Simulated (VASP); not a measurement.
# BHO₂: constrained molecular dynamics, by held coordinates

BHO₂, molecule in box, 4 atoms in the cell. PBE, constrained or biased molecular dynamics; PAW potentials O, B, H (PBE set).

| Held coordinates | MD steps done | Energy drift (meV/atom/ps) | Spread of the total energy (meV/atom) | Largest error of a constraint | Time (s) |
|---|---|---|---|---|---|
| R 2 3 | 40 | -38.74 | 1.12 | 0.00000490 | 127 |
| R 2 4 | 40 | -8.95 | 0.21 | 0.00000500 | 103 |
| A 3 2 4 | 40 | -1.47 | 0.09 | 0.00000500 | 138 |
| M 2 3 4 | 40 | -5.80 | 0.21 | 0.00000490 | 126 |
| P 2 3 2 4 | 40 | 0.69 | 0.14 | 0.00000470 | 125 |
| W 2 3 1.59 9 14 | 40 | -34.13 | 0.86 | 0.00000500 | 161 |
| cX 2 | 40 | -129.68 | 1.56 | 0.00000490 | 175 |
| X 3 | 40 | -127.81 | 1.51 | 0.00000480 | 144 |
| difference of two bonds | 40 | -0.65 | 0.07 | 0.00000500 | 122 |
| norm of two bonds | 40 | -13.05 | 0.36 | 0.00000500 | 168 |
| coordination number | 40 | -8.59 | 0.41 | 0.00000480 | 152 |
| stop when a bond passes a limit | 60 | 1.46 | 0.13 | – | 220 |

Limits: rows 1, 2, 3, 4, 5, 6, 7, 8, 9, 10, 11: the run is only 0.04 ps long, so its averages are rough; row 12: the run is only 0.06 ps long, so its averages are rough.

## Input of the first row

INCAR:
```
SYSTEM = BHO2
PREC     = Normal         ! precision mode
EDIFF    = 1E-5           ! SCF threshold, eV
LREAL    = .False.        ! projectors in reciprocal space
ALGO     = Normal         ! electronic algorithm
NELMIN   = 4            
ISYM     = 0            
LWAVE    = .False.        ! write WAVECAR
LCHARG   = .False.        ! write CHGCAR
IBRION   = 0              ! ionic algorithm
ISIF     = 2              ! what is computed and relaxed
TEBEG    = 350          
POTIM    = 1.0            ! step
RANDOM_SEED= 533677 0 0   
ENCUT    = 400            ! plane-wave cutoff, eV
ISMEAR   = 0              ! smearing method
SIGMA    = 0.02           ! smearing width, eV
MDALGO   = 2            
SMASS    = 0            
LBLUEOUT = .True.       
NSW      = 40             ! ionic steps
```

KPOINTS:
```
k-points
0
Gamma
  1 1 1
```

ICONST:
```
R 2 3 0
R 2 4 7
A 3 2 4 7
M 2 3 4 7
P 2 3 2 4 7
W 2 3 1.59 9 14 7
cX 2 7
X 3 7
```

POSCAR:
```
BHO2
1.0
    9.0000000000      0.0000000000      0.0000000000
    0.0000000000      8.0000000000      0.0000000000
    0.0000000000      0.0000000000      8.0000000000
O B H
2 1 1
Direct
    0.3490333300      0.5548125000      0.5758875000
    0.6125666700      0.4516250000      0.5359000000
    0.4747222300      0.5058750000      0.5533999900
    0.6509666700      0.4451875000      0.4241125000
```

Commands:
```
cat potpaw_PBE.64/O/POTCAR potpaw_PBE.64/B/POTCAR potpaw_PBE.64/H/POTCAR > POTCAR
mpirun -np 1 vasp_gam > vasp.out
```

Changes of the last row against the first:
```
- LBLUEOUT = True
- NSW = 40
+ NSW = 60
+ VALUE_MAX = 1.375
+ VALUE_MIN = 0.661
```

ICONST of row 12:
```
R 2 3 7
```

VASP 6.6.1 took 127 s on 1 core (Intel Xeon Platinum 8375C @ 2.90GHz (Ice Lake)), a shared host.
